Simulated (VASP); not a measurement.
OSZICAR of a VASP run on CuSi63:

OSZICAR:
```
       N       E                     dE             d eps       ncg     rms          rms(c)
DAV:   1     0.138625630050E+04    0.13863E+04   -0.94979E+04   656   0.116E+03
DAV:   2    -0.152242120033E+03   -0.15385E+04   -0.14124E+04   856   0.234E+02
DAV:   3    -0.345910113778E+03   -0.19367E+03   -0.17983E+03   848   0.785E+01
DAV:   4    -0.357899615400E+03   -0.11990E+02   -0.11862E+02   936   0.265E+01
DAV:   5    -0.358150427197E+03   -0.25081E+00   -0.24948E+00   856   0.351E+00    0.398E+01
RMM:   6    -0.380764495108E+03   -0.22614E+02   -0.32766E+02   908   0.379E+01    0.325E+01
RMM:   7    -0.350621913274E+03    0.30143E+02   -0.12031E+02   664   0.278E+01    0.180E+01
RMM:   8    -0.408440012725E+03   -0.57818E+02   -0.28564E+01   780   0.632E+00    0.792E+01
RMM:   9    -0.349545860833E+03    0.58894E+02   -0.14743E+01   689   0.127E+01    0.275E+00
RMM:  10    -0.351414869607E+03   -0.18690E+01   -0.12980E+01   729   0.868E+00    0.807E+00
RMM:  11    -0.351235807552E+03    0.17906E+00   -0.53194E-01   709   0.227E+00    0.781E+00
RMM:  12    -0.350900969752E+03    0.33484E+00   -0.14691E-01   716   0.104E+00    0.778E+00
RMM:  13    -0.349998792752E+03    0.90218E+00   -0.69138E-01   746   0.202E+00    0.583E+00
RMM:  14    -0.349876968864E+03    0.12182E+00   -0.71663E-02   755   0.511E-01    0.544E+00
RMM:  15    -0.350046608861E+03   -0.16964E+00   -0.35025E-02   713   0.477E-01    0.595E+00
RMM:  16    -0.349303974699E+03    0.74263E+00   -0.12300E+00   953   0.236E+00    0.265E+00
RMM:  17    -0.349153566499E+03    0.15041E+00   -0.53101E-01   936   0.161E+00    0.491E-01
RMM:  18    -0.349160510817E+03   -0.69443E-02   -0.17882E-02   780   0.343E-01    0.728E-01
RMM:  19    -0.349158455124E+03    0.20557E-02   -0.33973E-03   737   0.126E-01    0.760E-01
RMM:  20    -0.349143452163E+03    0.15003E-01   -0.20172E-02   828   0.208E-01    0.312E-01
RMM:  21    -0.349141507660E+03    0.19445E-02   -0.47364E-03   817   0.116E-01    0.154E-01
RMM:  22    -0.349141122749E+03    0.38491E-03   -0.12104E-03   806   0.760E-02    0.985E-02
RMM:  23    -0.349141626289E+03   -0.50354E-03   -0.15787E-03   738   0.109E-01    0.182E-01
RMM:  24    -0.349141376259E+03    0.25003E-03   -0.27048E-04   689   0.402E-02    0.137E-01
RMM:  25    -0.349141054171E+03    0.32209E-03   -0.10177E-03   722   0.695E-02    0.263E-02
RMM:  26    -0.349141039661E+03    0.14509E-04   -0.60497E-05   518   0.196E-02    0.914E-03
RMM:  27    -0.349141037370E+03    0.22915E-05   -0.17995E-05   428   0.113E-02
   1 F= -.34914104E+03 E0= -.34912704E+03  d E =-.349141E+03  mag=     1.0000
       N       E                     dE             d eps       ncg     rms          rms(c)
DAV:   1    -0.349194675837E+03   -0.53636E-01   -0.31685E+00   768   0.328E+00    0.572E-01
RMM:   2    -0.349204631700E+03   -0.99559E-02   -0.10984E-01   711   0.112E+00    0.341E-01
RMM:   3    -0.349207761828E+03   -0.31301E-02   -0.44846E-02   842   0.678E-01    0.293E-01
RMM:   4    -0.349206977241E+03    0.78459E-03   -0.11356E-02   810   0.311E-01    0.110E-01
RMM:   5    -0.349207099993E+03   -0.12275E-03   -0.33818E-03   782   0.110E-01    0.665E-02
RMM:   6    -0.349207111678E+03   -0.11685E-04   -0.58958E-04   741   0.534E-02    0.237E-02
RMM:   7    -0.349207121611E+03   -0.99327E-05   -0.15353E-04   595   0.306E-02    0.125E-02
RMM:   8    -0.349207123473E+03   -0.18624E-05   -0.29998E-05   434   0.156E-02
   2 F= -.34920712E+03 E0= -.34919413E+03  d E =-.660861E-01  mag=     1.0000
       N       E                     dE             d eps       ncg     rms          rms(c)
DAV:   1    -0.349209115139E+03   -0.19935E-02   -0.21377E-01   784   0.848E-01    0.148E-01
RMM:   2    -0.349209699509E+03   -0.58437E-03   -0.65666E-03   714   0.260E-01    0.718E-02
RMM:   3    -0.349209879714E+03   -0.18020E-03   -0.23629E-03   850   0.143E-01    0.568E-02
RMM:   4    -0.349209859491E+03    0.20224E-04   -0.42769E-04   708   0.690E-02    0.300E-02
RMM:   5    -0.349209859113E+03    0.37744E-06   -0.14415E-04   542   0.314E-02    0.157E-02
RMM:   6    -0.349209859985E+03   -0.87206E-06   -0.36889E-05   452   0.164E-02
   3 F= -.34920986E+03 E0= -.34919713E+03  d E =-.688226E-01  mag=     1.0000
       N       E                     dE             d eps       ncg     rms          rms(c)
DAV:   1    -0.349215012773E+03   -0.51537E-02   -0.43530E-01   760   0.116E+00    0.175E-01
RMM:   2    -0.349215787156E+03   -0.77438E-03   -0.92529E-03   749   0.299E-01    0.859E-02
RMM:   3    -0.349215999777E+03   -0.21262E-03   -0.29907E-03   831   0.162E-01    0.754E-02
RMM:   4    -0.349215959964E+03    0.39813E-04   -0.82426E-04   732   0.868E-02    0.362E-02
RMM:   5    -0.349215954191E+03    0.57733E-05   -0.15094E-04   576   0.315E-02    0.196E-02
RMM:   6    -0.349215954238E+03   -0.46897E-07   -0.42353E-05   482   0.184E-02
   4 F= -.34921595E+03 E0= -.34920372E+03  d E =-.609425E-02  mag=     1.0000
       N       E                     dE             d eps       ncg     rms          rms(c)
DAV:   1    -0.349216362823E+03   -0.40863E-03   -0.75105E-02   768   0.480E-01    0.742E-02
RMM:   2    -0.349216495831E+03   -0.13301E-03   -0.15970E-03   750   0.120E-01    0.316E-02
RMM:   3    -0.349216526033E+03   -0.30202E-04   -0.41960E-04   795   0.542E-02    0.202E-02
RMM:   4    -0.349216527445E+03   -0.14120E-05   -0.70044E-05   488   0.291E-02
   5 F= -.34921653E+03 E0= -.34920449E+03  d E =-.666746E-02  mag=     1.0000
       N       E                     dE             d eps       ncg     rms          rms(c)
DAV:   1    -0.349217710041E+03   -0.11840E-02   -0.59847E-02   688   0.443E-01    0.763E-02
RMM:   2    -0.349217824275E+03   -0.11423E-03   -0.15007E-03   729   0.135E-01    0.446E-02
RMM:   3    -0.349217879881E+03   -0.55606E-04   -0.77810E-04   806   0.836E-02    0.431E-02
RMM:   4    -0.349217855843E+03    0.24038E-04   -0.15885E-04   560   0.401E-02    0.156E-02
RMM:   5    -0.349217856464E+03   -0.62047E-06   -0.40624E-05   460   0.168E-02
   6 F= -.34921786E+03 E0= -.34920656E+03  d E =-.132902E-02  mag=     1.0000
       N       E                     dE             d eps       ncg     rms          rms(c)
DAV:   1    -0.349218220515E+03   -0.36467E-03   -0.10070E-01   680   0.575E-01    0.998E-02
RMM:   2    -0.349218376437E+03   -0.15592E-03   -0.22435E-03   716   0.156E-01    0.457E-02
RMM:   3    -0.349218447800E+03   -0.71363E-04   -0.87941E-04   840   0.881E-02    0.405E-02
RMM:   4    -0.349218439435E+03    0.83648E-05   -0.20723E-04   598   0.435E-02    0.206E-02
RMM:   5    -0.349218438626E+03    0.80908E-06   -0.44397E-05   465   0.204E-02
   7 F= -.34921844E+03 E0= -.34920810E+03  d E =-.191118E-02  mag=     1.0000
       N       E                     dE             d eps       ncg     rms          rms(c)
DAV:   1    -0.349219362364E+03   -0.92293E-03   -0.12386E-01   664   0.603E-01    0.878E-02
RMM:   2    -0.349219463344E+03   -0.10098E-03   -0.17869E-03   745   0.136E-01    0.432E-02
RMM:   3    -0.349219499849E+03   -0.36505E-04   -0.62383E-04   831   0.644E-02    0.269E-02
RMM:   4    -0.349219500059E+03   -0.20971E-06   -0.10961E-04   536   0.340E-02    0.202E-02
RMM:   5    -0.349219496577E+03    0.34820E-05   -0.31296E-05   441   0.225E-02
   8 F= -.34921950E+03 E0= -.34921028E+03  d E =-.105795E-02  mag=     1.0000
```

Which electronic solver shows in the log?

It is blocked Davidson (ALGO = Normal, or the opening steps of other solvers) and then RMM-DIIS (ALGO = Fast or VeryFast). The INCAR had ALGO = Fast.

How was spin treated?

Collinear spin (ISPIN = 2): the summary line carries one mag value, 1.00 μB in the cell.

Can the final energy be trusted as converged?

The calculation finished and met its thresholds. It stopped with EDIFF = 1E-5, NELM = 100, NSW = 60 and EDIFFG = -0.03 after 8 ionic steps (PBE GGA, plane waves, VASP's PBE PAW potentials (set 64)). The cell is charged, with a uniform compensating background. The supercell is sampled at Γ alone, which is coarse: total energies, pressure and levels can be off, energies of defects by several tenths of an eV.

The cell is a supercell with a defect, built from Si (diamond): Cu_Si, charge +2. The total moment is imposed (NUPDOWN), so this need not be the lowest spin state.
